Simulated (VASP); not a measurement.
Computed with vdW-DF-cx, VASP's PBE PAW potentials (set 64) (plane waves; VASP).

The input files of a VASP run:

POSCAR:
```
NaI
1
    0.0000000000     3.2946494942     3.2946494942
    3.2946494942     0.0000000000     3.2946494942
    3.2946494942     3.2946494942     0.0000000000
Na I
1 1
Direct
  1.0000000000   1.0000000000   0.0000000000
  0.5000000000   0.5000000000   0.5000000000
```

INCAR:
```
LWAVE  =  .FALSE.
ENCUT  =  520
LREAL  =  .FALSE.
NELM  =  100
AGGAC  =  0.0
LASPH  =  .TRUE.   # aspherical one-centre terms
LUSE_VDW  =  .TRUE.
PREC  =  Accurate
ISMEAR  =  0   # Gaussian
ALGO  =  Normal   # blocked Davidson
SIGMA  =  0.05
LMAXMIX  =  4   # l cut-off of mixed one-centre charges
EDIFF  =  1E-7
LCHARG  =  .FALSE.
SYSTEM  =  NaI
GGA  =  CX
ISIF  =  2
```

**KPOINTS**
```
Automatic mesh
0
Gamma
7 7 7
0 0 0
```

POTCAR, in this order: Na_pv I (PBE.64 set). Program: vasp_std.

What VASP printed:

### OUTCAR
```
 ion  position               nearest neighbor table
   1  0.000  0.000  0.000-
   2  0.500  0.500  0.500-
  LATTYP: Found a face centered cubic cell.
 ALAT       =     6.5892989884
 Subroutine PRICEL returns:
 Original cell was already a primitive cell.
 Subroutine GETGRP returns: Found 48 space group operations
The static configuration has the point symmetry O_h .
The dynamic configuration has the point symmetry O_h .
 Subroutine INISYM returns: Found 48 space group operations
 Subroutine IBZKPT returns following result:
 Found     20 irreducible k-points:

 Following reciprocal coordinates:
            Coordinates               Weight
  0.000000  0.000000  0.000000      1.000000
  0.142857  0.000000  0.000000      8.000000
  0.285714  0.000000  0.000000      8.000000
  0.428571  0.000000  0.000000      8.000000
  0.142857  0.142857  0.000000      6.000000
  0.285714  0.142857  0.000000     24.000000
  0.428571  0.142857  0.000000     24.000000
 -0.428571  0.142857  0.000000     24.000000
 -0.285714  0.142857  0.000000     24.000000
 -0.142857  0.142857  0.000000     12.000000
  0.285714  0.285714  0.000000      6.000000
  0.428571  0.285714  0.000000     24.000000
 -0.428571  0.285714  0.000000     24.000000
 -0.285714  0.285714  0.000000     12.000000
  0.428571  0.428571  0.000000      6.000000
 -0.428571  0.428571  0.000000     12.000000
  0.428571  0.285714  0.142857     24.000000
 -0.428571  0.285714  0.142857     48.000000
 -0.428571  0.428571  0.142857     24.000000
 -0.285714  0.428571  0.142857     24.000000
   k-points           NKPTS =     20   k-points in BZ     NKDIM =     20   number of bands    NBANDS=     11
   number of dos      NEDOS =    301   number of ions     NIONS =      2
   total plane-waves  NPLWV =  46656
   dimension x,y,z NGX =    36 NGY =   36 NGZ =   36
   dimension x,y,z NGXF=    72 NGYF=   72 NGZF=   72
   ions per type =               1   1
   PREC   = accura    normal or accurate (medium, high low for compatibility)
   ISTART =      0    job   : 0-new  1-cont  2-samecut
   ICHARG =      2    charge: 1-file 2-atom 10-const
   ISPIN  =      1    spin polarized calculation?
   LNONCOLLINEAR =      F non collinear calculations
   LSORBIT =      F    spin-orbit coupling
   INIWAV =      1    electr: 0-lowe 1-rand  2-diag
   ENCUT  =  520.0 eV  38.22 Ry    6.18 a.u.   8.66  8.66  8.66*2*pi/ulx,y,z
   NELM   =    100;   NELMIN=  2; NELMDL= -5     # of ELM steps
   EDIFF  = 0.1E-06   stopping-criterion for ELM
   LREAL  =      F    real-space projection
   NLSPLINE    = F    spline interpolate recip. space projectors
   LMAXMIX     =    4 max onsite mixed and CHGCAR
   VOSKOWN=      0    Vosko Wilk Nusair interpolation
   EDIFFG = 0.1E-05   stopping-criterion for IOM
   NSW    =      0    number of steps for IOM
   NBLOCK =      1;   KBLOCK =      1    inner block; outer block
   IBRION =     -1    ionic relax: 0-MD 1-quasi-New 2-CG
   NFREE  =      0    steps in history (QN), initial steepest desc. (CG)
   ISIF   =      2    stress and relaxation
   ISYM   =      2    0-nonsym 1-usesym 2-fastsym
   TEIN   =    0.0    initial temperature
   TEBEG  =    0.0;   TEEND  =   0.0 temperature during run
   SMASS  =  -3.00    Nose mass-parameter (am)
   PSTRESS=    0.0 pullay stress
   NELECT =      14.0000    total number of electrons
   EFERMI =   0.00;   METHOD = LEGACY
   ISMEAR =     0;   SIGMA  =   0.05  broadening in eV -4-tet -1-fermi 0-gaus
   IALGO  =     38    algorithm
   LDIAG  =      T    sub-space diagonalisation (order eigenvalues)
   IMIX   =      4    mixing-type and parameters
     AMIX     =   0.40;   BMIX     =  1.00
     AMIX_MAG =   1.60;   BMIX_MAG =  1.00
...
```

OSZICAR:
```
       N       E                     dE             d eps       ncg     rms          rms(c)
DAV:   1     0.831843508027E+02    0.83184E+02   -0.67141E+03   440   0.112E+03
DAV:   2     0.504001880821E+01   -0.78144E+02   -0.73541E+02   473   0.229E+02
DAV:   3    -0.122488882728E+01   -0.62649E+01   -0.62329E+01   542   0.680E+01
DAV:   4    -0.139993000893E+01   -0.17504E+00   -0.17494E+00   488   0.122E+01
DAV:   5    -0.140600561893E+01   -0.60756E-02   -0.60752E-02   552   0.231E+00    0.139E+00
DAV:   6    -0.134491235680E+01    0.61093E-01   -0.10003E-01   509   0.208E+00    0.927E-01
DAV:   7    -0.133845549719E+01    0.64569E-02   -0.81811E-02   500   0.181E+00    0.532E-01
DAV:   8    -0.134112503489E+01   -0.26695E-02   -0.74446E-03   458   0.875E-01    0.113E-01
DAV:   9    -0.134107711024E+01    0.47925E-04   -0.12595E-04   533   0.130E-01    0.381E-02
DAV:  10    -0.134111008090E+01   -0.32971E-04   -0.68800E-05   476   0.995E-02    0.687E-03
DAV:  11    -0.134111137327E+01   -0.12924E-05   -0.63890E-06   497   0.316E-02    0.249E-03
DAV:  12    -0.134111199215E+01   -0.61888E-06   -0.12385E-06   470   0.905E-03    0.107E-03
DAV:  13    -0.134111204374E+01   -0.51590E-07   -0.17297E-08   377   0.137E-03
   1 F= -.13411120E+01 E0= -.13411120E+01  d E =-.418728E-13
```

OUTCAR:
```
------------------------ aborting loop because EDIFF is reached ----------------------------------------
  FORCE on cell =-STRESS in cart. coord.  units (eV):
  Direction    XX          YY          ZZ          XY          YZ          ZX
  --------------------------------------------------------------------------------------
  Total       -0.3980348     -0.3980348     -0.3980348      0.0000000     -0.0000000      0.0000000
  in kB       -8.9160800     -8.9160800     -8.9160800      0.0000000     -0.0000000      0.0000000
  external PRESSURE =      -8.9160800 kB  Pullay stress =       0.0000000 kB
  volume of cell :       71.52
      direct lattice vectors                 reciprocal lattice vectors
     0.000000000  3.294649494  3.294649494    -0.151761212  0.151761212  0.151761212
     3.294649494  0.000000000  3.294649494     0.151761212 -0.151761212  0.151761212
     3.294649494  3.294649494  0.000000000     0.151761212  0.151761212 -0.151761212
  FREE ENERGIE OF THE ION-ELECTRON SYSTEM (eV)
  ---------------------------------------------------
  free  energy   TOTEN  =        -1.3411120437 eV

  energy  without entropy=       -1.3411120437  energy(sigma->0) =       -1.34111204
```
(Selected blocks of OUTCAR.)

**OUTCAR**
```
 val. band max:        0.4164557770   @ k =   0.0000   0.0000   0.0000

 cond. band min:       4.0007466822   @ k =   0.0000   0.0000   0.0000


 Fermi energy:         0.6536100622

 k-point     1 :       0.0000    0.0000    0.0000
  band No.  band energies     occupation
      1     -22.0255      2.00000
      2     -22.0255      2.00000
      3     -22.0255      2.00000
      4     -10.4890      2.00000
      5       0.4165      2.00000
      6       0.4165      2.00000
      7       0.4165      2.00000
      8       4.0007      0.00000
      9       8.3180      0.00000
     10       8.3180      0.00000
     11       8.3180      0.00000

 k-point     2 :       0.1429    0.0000    0.0000
  band No.  band energies     occupation
      1     -22.0262      2.00000
      2     -22.0256      2.00000
      3     -22.0255      2.00000
      4     -10.4419      2.00000
      5      -0.1038      2.00000
      6       0.3654      2.00000
      7       0.3654      2.00000
      8       4.6093      0.00000
      9       7.9012      0.00000
     10       8.4830      0.00000
     11       8.4830      0.00000

 k-point     3 :       0.2857    0.0000    0.0000
  band No.  band energies     occupation
      1     -22.0279      2.00000
      2     -22.0257      2.00000
      3     -22.0257      2.00000
      4     -10.3317      2.00000
      5      -0.9574      2.00000
      6       0.2565      2.00000
      7       0.2565      2.00000
      8       5.3847      0.00000
      9       7.9756      0.00000
     10       8.2417      0.00000
     11       8.2417      0.00000

 k-point     4 :       0.4286    0.0000    0.0000
  band No.  band energies     occupation
      1     -22.0292      2.00000
      2     -22.0258      2.00000
      3     -22.0257      2.00000
      4     -10.2385      2.00000
      5      -1.4988      2.00000
      6       0.1745      2.00000
      7       0.1745      2.00000
      8       5.5018      0.00000
      9       7.8988      0.00000
...
```

Unless said otherwise, spin-orbit coupling is left out, though it shifts the bands of the heavy elements here.

The compound is NaI in the rock salt structure. This cell is one point of a volume scan, at 1.06 of the reference volume.
